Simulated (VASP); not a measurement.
A convergence study with VASP on MgS (rock salt): a few settings are varied, all else stays as given below, so the limit is that of these other settings. The cell's lengths are 1 % over those of the tabulated start and one atom is moved, so it is off equilibrium.

```xyz
2
Lattice="0.0000 2.6260 2.6260 2.6260 0.0000 2.6260 2.6260 2.6260 0.0000" Properties=species:S:1:pos:R:3 pbc="T T T"
Mg     0.0000     0.0000     0.0000
S      2.6866     2.6260     2.6260
```

The numbers are results of PBE GGA, VASP's PBE PAW potentials (set 64) (plane waves; VASP 6.6.1), not measurements. The last row used: ADDGRID = .TRUE., 500 eV cut-off, 10×10×10 Γ-centred mesh, Gaussian smearing of 0.050 eV, potentials Mg S.

Gaps are read on the run's mesh, which can miss a band edge.

| setting | E (eV/atom) | pressure (GPa) | largest force (eV/Å) | gap on the mesh (eV) | plane waves |
|---|---|---|---|---|---|
| ADDGRID = unset, ENCUT = 200, PREC = Low | -4.2381 | -4.75 | 0.148 | 2.746 | 259 |
| ADDGRID = unset, ENCUT = 200, PREC = Normal | -4.2382 | -4.75 | 0.152 | 2.747 | 259 |
| ADDGRID = .TRUE., ENCUT = 200, PREC = Normal | -4.2382 | -4.74 | 0.151 | 2.747 | 259 |
| ADDGRID = unset, ENCUT = 200, PREC = Accurate | -4.2376 | -4.76 | 0.152 | 2.747 | 259 |
| ADDGRID = .TRUE., ENCUT = 200, PREC = Accurate | -4.2376 | -4.76 | 0.152 | 2.747 | 259 |
| ADDGRID = unset, ENCUT = 300, PREC = Low | (withheld) | -1.23 | 0.142 | (withheld) | 444 |
| ADDGRID = unset, ENCUT = 300, PREC = Normal | -4.2475 | -1.22 | 0.144 | 2.718 | 444 |
| ADDGRID = .TRUE., ENCUT = 300, PREC = Normal | -4.2474 | -1.22 | 0.145 | 2.718 | 444 |
| ADDGRID = unset, ENCUT = 300, PREC = Accurate | -4.2474 | -1.23 | 0.145 | 2.718 | 444 |
| ADDGRID = .TRUE., ENCUT = 300, PREC = Accurate | -4.2474 | -1.23 | 0.145 | 2.718 | 444 |
| ADDGRID = unset, ENCUT = 400, PREC = Low | -4.2480 | -1.09 | 0.142 | 2.715 | 678 |
| ADDGRID = unset, ENCUT = 400, PREC = Normal | -4.2482 | -1.08 | 0.145 | 2.715 | 678 |
| ADDGRID = .TRUE., ENCUT = 400, PREC = Normal | -4.2482 | -1.08 | 0.145 | 2.715 | 678 |
| ADDGRID = unset, ENCUT = 400, PREC = Accurate | -4.2482 | -1.08 | 0.146 | 2.715 | 678 |
| ADDGRID = .TRUE., ENCUT = 400, PREC = Accurate | -4.2482 | -1.08 | 0.146 | 2.715 | 678 |
| ADDGRID = unset, ENCUT = 500, PREC = Low | (withheld) | (withheld) | 0.142 | 2.715 | 941 |
| ADDGRID = unset, ENCUT = 500, PREC = Normal | -4.2483 | -1.10 | 0.146 | 2.715 | 941 |
| ADDGRID = .TRUE., ENCUT = 500, PREC = Normal | -4.2483 | -1.10 | 0.146 | 2.715 | 941 |
| ADDGRID = unset, ENCUT = 500, PREC = Accurate | -4.2483 | -1.10 | 0.146 | 2.715 | 941 |
| ADDGRID = .TRUE., ENCUT = 500, PREC = Accurate | -4.2483 | -1.10 | 0.146 | 2.715 | 941 |

Fill in the missing entries.

- ADDGRID = unset, ENCUT = 300, PREC = Low, E (eV/atom): -4.2473
- ADDGRID = unset, ENCUT = 300, PREC = Low, gap on the mesh (eV): 2.717
- ADDGRID = unset, ENCUT = 500, PREC = Low, E (eV/atom): -4.2481
- ADDGRID = unset, ENCUT = 500, PREC = Low, pressure (GPa): -1.11

Left out are rungs that failed or repeat a setting and relaxations that didn't move; long series are thinned to 24 rows.

The compound is MgS in the rock salt structure. The cell was not relaxed at this level, it is distorted from the ideal structure.
